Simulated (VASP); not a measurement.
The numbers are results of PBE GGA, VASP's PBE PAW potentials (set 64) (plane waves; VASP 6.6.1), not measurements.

A VASP calculation is set up with these files.

**KPOINTS**
```
Automatic mesh
0
Gamma
5 6 1
0 0 0
```

INCAR:
```
SIGMA  =  0.1
SYSTEM  =  Ta16Si
NELMIN  =  4
LREAL  =  .False.
PREC  =  Normal
LDIPOL  =  .True.
LWAVE  =  .False.
IDIPOL  =  3
LMAXMIX  =  6   ! l cut-off of mixed one-centre charges
ALGO  =  Normal   ! blocked Davidson
LVHAR  =  .True.
ENCUT  =  400   ! plane-wave cut-off (eV)
ISMEAR  =  1
DIPOL  =  0.5 0.5 0.5
EDIFF  =  1E-6   ! SCF stop (eV)
LCHARG  =  .False.
LORBIT  =  11   ! lm-projected
GGA  =  PE
LASPH  =  .True.
NELM  =  100   ! most electronic steps
```

### POSCAR
```
Ta16Si
6.6175640
  0.9999999524   0.0000000000   0.0000000000
  0.4999999762   0.7071067845   0.0000000000
  0.0000000000   0.0000000000   3.1818721213
Ta Si
16 1
Cartesian
  0.9999999524   0.3534569881   1.0815238161
  0.4999999762   0.3536497964   1.0815238161
  0.7510921140   0.0000000000   1.0810466132
  0.2489078384   0.0000000000   1.0810466132
  0.0000000000   0.0000000000   1.4177676042
  0.4999999762   0.0000000000   1.4169102669
  0.2499999881   0.3535533923   1.4189871089
  0.7499999643   0.3535533923   1.4189871089
  0.9999999524   0.3541480650   1.7767792332
  0.4999999762   0.3529587196   1.7767792332
  0.7442760872   0.0000000000   1.7686935956
  0.2557238652   0.0000000000   1.7686935956
  0.0000000000   0.0000000000   2.0932386302
  0.4999999762   0.0000000000   2.1161386981
  0.2499999881   0.3535533923   2.1206165321
  0.7499999643   0.3535533923   2.1206165321
  0.0000000000   0.0000000000   2.4626529675
```

POTCAR, in this order: Ta Si (PBE.64 set). Program: vasp_std. Read from the step before: WAVECAR.

The resulting files:

OSZICAR:
```
       N       E                     dE             d eps       ncg     rms          rms(c)
DAV:   1    -0.185399905568E+03   -0.18540E+03   -0.94113E-04  2458   0.773E-02    0.551E-02
DAV:   2    -0.185409878309E+03   -0.99727E-02   -0.48726E-02  2863   0.598E-01    0.393E-01
DAV:   3    -0.185400091355E+03    0.97870E-02   -0.46765E-02  3056   0.599E-01    0.900E-02
DAV:   4    -0.185399675835E+03    0.41552E-03   -0.28310E-03  2493   0.141E-01    0.963E-03
DAV:   5    -0.185399696000E+03   -0.20165E-04   -0.21276E-04  2528   0.463E-02    0.607E-03
DAV:   6    -0.185399696653E+03   -0.65275E-06   -0.10560E-05  2320   0.962E-03    0.416E-03
DAV:   7    -0.185399696814E+03   -0.16085E-06   -0.79694E-07  1215   0.332E-03
   1 F= -.18539970E+03 E0= -.18540052E+03  d E =0.247202E-02
```

File OUTCAR:
```
------------------------ aborting loop because EDIFF is reached ----------------------------------------
  FORCE on cell =-STRESS in cart. coord.  units (eV):
  Direction    XX          YY          ZZ          XY          YZ          ZX
  --------------------------------------------------------------------------------------
  Total      -10.1362737     -9.8063159     -0.8261552      0.0000000      0.0000000      0.0000000
  in kB      -24.9073059    -24.0965188     -2.0300655      0.0000000      0.0000000      0.0000000
  external PRESSURE =     -17.0112967 kB  Pullay stress =       0.0000000 kB
  volume of cell :      652.02
      direct lattice vectors                 reciprocal lattice vectors
     6.617563685  0.000000000  0.000000000     0.151113015 -0.106853032  0.000000000
     3.308781843  4.679324401  0.000000000     0.000000000  0.213706064  0.000000000
     0.000000000  0.000000000 21.056242402     0.000000000  0.000000000  0.047491854
 POSITION                                       TOTAL-FORCE (eV/Angst)
 -----------------------------------------------------------------------------------
      6.61756      2.33902      7.15705         0.000000     -0.000937      0.030397
      3.30878      2.34030      7.15705         0.000000      0.000937      0.030397
      4.97040      0.00000      7.15390         0.003130     -0.000000     -0.003078
      1.64716      0.00000      7.15390        -0.003130     -0.000000     -0.003078
      0.00000      0.00000      9.38217         0.000000     -0.000000      0.035858
      3.30878      0.00000      9.37649         0.000000     -0.000000      0.000372
      1.65439      2.33966      9.39024         0.000000     -0.000000      0.024225
      4.96317      2.33966      9.39024         0.000000     -0.000000      0.024225
      6.61756      2.34360     11.75795         0.000000     -0.022352     -0.031042
      3.30878      2.33573     11.75795        -0.000000      0.022352     -0.031042
      4.92529      0.00000     11.70444         0.026397     -0.000000      0.008124
      1.69227      0.00000     11.70444        -0.026397     -0.000000      0.008124
      0.00000      0.00000     13.85214         0.000000     -0.000000     -0.026120
      3.30878      0.00000     14.00368         0.000000     -0.000000     -0.049330
      1.65439      2.33966     14.03332         0.000000     -0.000000      0.004259
      4.96317      2.33966     14.03332         0.000000     -0.000000      0.004259
      0.00000      0.00000     16.29676         0.000000     -0.000000     -0.026551
 -----------------------------------------------------------------------------------
    total drift:                               -0.000003     -0.000005      0.000825
  FREE ENERGIE OF THE ION-ELECTRON SYSTEM (eV)
  ---------------------------------------------------
  free  energy   TOTEN  =      -185.3996968135 eV

  energy  without entropy=     -185.4021688372  energy(sigma->0) =     -185.40052082

 total charge

# of ion       s       p       d       tot
------------------------------------------
    1        0.722   0.515   3.280   4.517
    2        0.722   0.515   3.280   4.517
    3        0.722   0.512   3.287   4.520
    4        0.722   0.512   3.287   4.520
    5        0.717   0.731   3.381   4.829
    6        0.720   0.734   3.406   4.859
    7        0.718   0.736   3.363   4.817
    8        0.718   0.736   3.363   4.817
    9        0.712   0.743   3.340   4.795
   10        0.712   0.743   3.340   4.795
   11        0.719   0.729   3.386   4.834
   12        0.719   0.729   3.386   4.834
   13        0.753   0.707   3.458   4.918
   14        0.709   0.518   3.252   4.479
   15        0.700   0.524   3.221   4.445
   16        0.700   0.524   3.221   4.445
   17        0.911   0.642   0.000   1.553
--------------------------------------------------
tot         12.393  10.848  53.253  76.494
```
(Selected blocks of OUTCAR.)

This is a static run at fixed atoms. Its electronic steps converged, but the geometry is not fully relaxed: forces of up to 0.049 eV/Å remain.

The cell is a thin slab with vacuum, built from Ta (bcc): (110) face, Si adsorbed on one side, directly on top of a Ta atom. Other sites were not compared here.
